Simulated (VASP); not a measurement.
Na2S (antifluorite) is relaxed at rising pressure, each step from the one before. Symmetry mostly holds the structure type, and other phases were not tried. The mesh follows the cell, and a change of mesh leaves a small step in the series.

Data:

```cif
data_Na8S4
_chemical_formula_sum 'Na8 S4'
_space_group_name_H-M_alt 'Fm-3m'
_space_group_IT_number 225
_space_group_name_Hall '-F 4 2 3'
_cell_length_a 6.55990
_cell_length_b 6.55990
_cell_length_c 6.55990
_cell_angle_alpha 90.000
_cell_angle_beta 90.000
_cell_angle_gamma 90.000
loop_
_atom_site_label
_atom_site_type_symbol
_atom_site_symmetry_multiplicity
_atom_site_Wyckoff_symbol
_atom_site_fract_x
_atom_site_fract_y
_atom_site_fract_z
_atom_site_occupancy
Na1 Na 8 c 0.25000 0.25000 0.25000 1
S1 S 4 a 0.00000 0.00000 0.00000 1
```
(The calculation used a cell of 3 atoms; values per cell refer to that cell.)

Calculation: PBE GGA, VASP's PBE PAW potentials (set 64) (plane waves; VASP). Numerical set-up: 500 eV cut-off, 6×6×6 Γ-centred mesh, Gaussian smearing of 0.050 eV, potentials Na_pv S.

```tsv
P (GPa)	V (Å³/atom)	H − H(0) (eV/atom)	space group	k-mesh
0	23.52	0.000	Fm-3m	6×6×6
5	?	?	Fm-3m	6×6×6
10	18.96	1.304	Fm-3m	6×6×6
20	16.82	2.414	Fm-3m	7×7×7
30	15.47	3.419	Fm-3m	7×7×7
45	?	?	Fm-3m	7×7×7
```

Task: Some entries are withheld; supply them.

Result: 
- 45, V (Å³/atom): 14.07
- 45, H − H(0) (eV/atom): 4.797
- 5, V (Å³/atom): 20.73
- 5, H − H(0) (eV/atom): 0.687

Pressures at which the relaxation failed are left out.

The compound is Na2S in the antifluorite structure.
